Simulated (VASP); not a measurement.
Level of theory: PBE GGA with D3 dispersion (Becke-Johnson damping), VASP's PBE PAW potentials (set 64) (plane waves; VASP 6.6.1).

VASP input:

File POSCAR:
```
ZrN
1.0
  0.0000000000   2.2800466098   2.2800466098
  2.2800466098   0.0000000000   2.2800466098
  2.2800466098   2.2800466098   0.0000000000
Zr N
1 1
Cart
  0.0000000000   0.0000000000   0.0000000000
  2.2800466098   2.2800466098   2.2800466098
```

### INCAR
```
! general
SYSTEM   =  ZrN
PREC     =  Accurate
ENCUT    =  520
LREAL    =  F
LASPH    =  T
ICHARG   =  11

! electronic loop
EDIFF    =  1E-7
NELM     =  100
ALGO     =  Normal
LMAXMIX  =  4

! smearing
ISMEAR   =  0
SIGMA    =  0.05

! functional
GGA      =  PE
IVDW     =  12

! output
LWAVE    =  F
LCHARG   =  F
LORBIT   =  11
```

### KPOINTS
```
k-points along high-symmetry lines
15
Line-mode
Reciprocal
  0.000000   0.000000   0.000000 ! GAMMA
  0.500000   0.000000   0.500000 ! X

  0.500000   0.000000   0.500000 ! X
  0.625000   0.250000   0.625000 ! U

  0.375000   0.375000   0.750000 ! K
  0.000000   0.000000   0.000000 ! GAMMA

  0.000000   0.000000   0.000000 ! GAMMA
  0.500000   0.500000   0.500000 ! L

  0.500000   0.500000   0.500000 ! L
  0.500000   0.250000   0.750000 ! W

  0.500000   0.250000   0.750000 ! W
  0.500000   0.000000   0.500000 ! X
```

POTCAR, in this order: Zr_sv N (PBE.64 set). Program: vasp_std. Read from the step before: CHGCAR.

The run wrote:

OUTCAR:
```
 ion  position               nearest neighbor table
   1  0.000  0.000  0.000-   2 2.28   2 2.28   2 2.28   2 2.28   2 2.28   2 2.28
   2  0.500  0.500  0.500-   1 2.28   1 2.28   1 2.28   1 2.28   1 2.28   1 2.28
  LATTYP: Found a face centered cubic cell.
 ALAT       =     4.5600932196
 Subroutine PRICEL returns:
 Original cell was already a primitive cell.
 Subroutine GETGRP returns: Found 48 space group operations
The static configuration has the point symmetry O_h .
The dynamic configuration has the point symmetry O_h .
 Subroutine INISYM returns: Found 48 space group operations
   k-points           NKPTS =     90   k-points in BZ     NKDIM =     90   number of bands    NBANDS=     12
   number of dos      NEDOS =    301   number of ions     NIONS =      2
   total plane-waves  NPLWV =  13824
   dimension x,y,z NGX =    24 NGY =   24 NGZ =   24
   dimension x,y,z NGXF=    48 NGYF=   48 NGZF=   48
   ions per type =               1   1
   PREC   = accura    normal or accurate (medium, high low for compatibility)
   ISTART =      0    job   : 0-new  1-cont  2-samecut
   ICHARG =     11    charge: 1-file 2-atom 10-const
   ISPIN  =      1    spin polarized calculation?
   LNONCOLLINEAR =      F non collinear calculations
   LSORBIT =      F    spin-orbit coupling
   INIWAV =      1    electr: 0-lowe 1-rand  2-diag
   ENCUT  =  520.0 eV  38.22 Ry    6.18 a.u.   6.00  6.00  6.00*2*pi/ulx,y,z
   NELM   =    100;   NELMIN=  2; NELMDL= -5     # of ELM steps
   EDIFF  = 0.1E-06   stopping-criterion for ELM
   LREAL  =      F    real-space projection
   NLSPLINE    = F    spline interpolate recip. space projectors
   LMAXMIX     =    4 max onsite mixed and CHGCAR
   VOSKOWN=      0    Vosko Wilk Nusair interpolation
   EDIFFG = 0.1E-05   stopping-criterion for IOM
   NSW    =      0    number of steps for IOM
   NBLOCK =      1;   KBLOCK =      1    inner block; outer block
   IBRION =     -1    ionic relax: 0-MD 1-quasi-New 2-CG
   NFREE  =      0    steps in history (QN), initial steepest desc. (CG)
   ISIF   =      2    stress and relaxation
   ISYM   =      2    0-nonsym 1-usesym 2-fastsym
   TEIN   =    0.0    initial temperature
   TEBEG  =    0.0;   TEEND  =   0.0 temperature during run
...
```

### OSZICAR
```
       N       E                     dE             d eps       ncg     rms          rms(c)
DAV:   1     0.125524997288E+03    0.12552E+03   -0.96432E+03  2168   0.141E+03
DAV:   2    -0.117340183535E+02   -0.13726E+03   -0.13058E+03  2520   0.366E+02
DAV:   3    -0.180331440821E+02   -0.62991E+01   -0.61561E+01  3184   0.706E+01
DAV:   4    -0.182381909943E+02   -0.20505E+00   -0.20456E+00  2728   0.117E+01
DAV:   5    -0.182444078169E+02   -0.62168E-02   -0.61999E-02  3124   0.161E+00
DAV:   6    -0.182445069632E+02   -0.99146E-04   -0.99145E-04  2732   0.184E-01
DAV:   7    -0.182445084632E+02   -0.15000E-05   -0.15014E-05  3100   0.179E-02
DAV:   8    -0.182445084731E+02   -0.98801E-08   -0.95628E-08  1888   0.190E-03
   1 F= -.19111129E+02 E0= -.19109232E+02  d E =-.379322E-02
```

File OUTCAR:
```
 val. band max:       11.7450202458   @ k =   0.5000   0.1786   0.6786

 cond. band min:      11.7745353986   @ k =   0.0000   0.0000   0.0000



 k-point     1 :       0.0000    0.0000    0.0000
  band No.  band energies     occupation
      1     -37.3675      2.00000
      2     -14.9714      2.00000
      3     -14.9714      2.00000
      4     -14.9714      2.00000
      5      -4.1619      2.00000
      6       9.5009      2.00000
      7       9.5009      2.00000
      8       9.5009      2.00000
      9      11.7745      0.84777
     10      11.7745      0.84777
     11      11.7745      0.84777
     12      13.8013      0.00000

 k-point     2 :       0.0357    0.0000    0.0357
  band No.  band energies     occupation
      1     -37.3651      2.00000
      2     -14.9884      2.00000
      3     -14.9762      2.00000
      4     -14.9762      2.00000
      5      -4.1256      2.00000
      6       9.2470      2.00000
      7       9.4428      2.00000
      8       9.4428      2.00000
      9      11.7114      1.88875
     10      11.8934      0.00038
     11      11.8934      0.00038
     12      13.8201      0.00000

 k-point     3 :       0.0714    0.0000    0.0714
  band No.  band energies     occupation
      1     -37.3577      2.00000
      2     -15.0375      2.00000
      3     -14.9904      2.00000
      4     -14.9904      2.00000
      5      -4.0218      2.00000
      6       8.6488      2.00000
      7       9.3022      2.00000
      8       9.3022      2.00000
      9      11.5327      2.00000
     10      12.2143      0.00000
     11      12.2143      0.00000
     12      13.8761      0.00000

 k-point     4 :       0.1071    0.0000    0.1071
  band No.  band energies     occupation
      1     -37.3458      2.00000
      2     -15.1138      2.00000
      3     -15.0132      2.00000
      4     -15.0132      2.00000
      5      -3.8655      2.00000
      6       7.9465      2.00000
      7       9.1372      2.00000
...
```

The density is held fixed in this step, so its total energy and stress have no physical meaning.

The compound is ZrN in the rock salt structure. It was relaxed first. The electron count is odd and the run is not spin-polarised, which forces a metal.
